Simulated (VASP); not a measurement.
Here is the system:

```
CeO2
1.0
    0.00000     2.69865     2.69865
    2.69865     0.00000     2.69865
    2.69865     2.69865     0.00000
Ce O
1 2
Direct
  0.00000   0.00000   0.00000
  0.25000   0.25000   0.25000
  0.75000   0.75000   0.75000
```

These are PBEsol GGA, VASP's PBE PAW potentials (set 64) (plane waves; VASP 6.6.1) values and carry that method's errors. Numerical set-up: 600 eV cut-off, 10×10×10 Γ-centred mesh, Gaussian smearing of 0.050 eV, potentials Ce O.

Stress in GPa, positive for a compressed cell; the cube axes lie along x, y and z, and the ions stay on their sites.

```csv
strain,σxx,σyy,σzz
none,0.00,0.00,0.00
εzz = +0.5 %,-0.54,-0.54,-1.77
εzz = -0.5 %,0.57,0.57,1.82
εzz = +1.0 %,-1.06,-1.06,-3.50
εzz = -1.0 %,1.14,1.14,3.66
εzz = +1.5 %,-1.56,-1.56,-5.20
εzz = -1.5 %,1.75,1.75,5.55
εzz = +2.0 %,-2.04,-2.04,-6.87
εzz = -2.0 %,2.37,2.37,7.47
```

Q: Fit C11 and C12 to these rows, and predict the stress for εzz = +2.5 %.

A: Least squares on Δσ_i = −C11 ε_i − C12 (ε_j + ε_k) over all components shown gives C11 = 358 GPa and C12 = 110 GPa, and so σxx, σyy, σzz = -2.76, -2.76, -8.96 GPa. The run gave -2.50, -2.50, -8.50 GPa; the difference holds the non-linear terms and numerical noise.

Left out are shears, moved atoms, failed runs and, from the fit, strains over 2.5 %.

The compound is CeO2 in the fluorite structure. The run is not spin-polarised, so no magnetic state was tried.
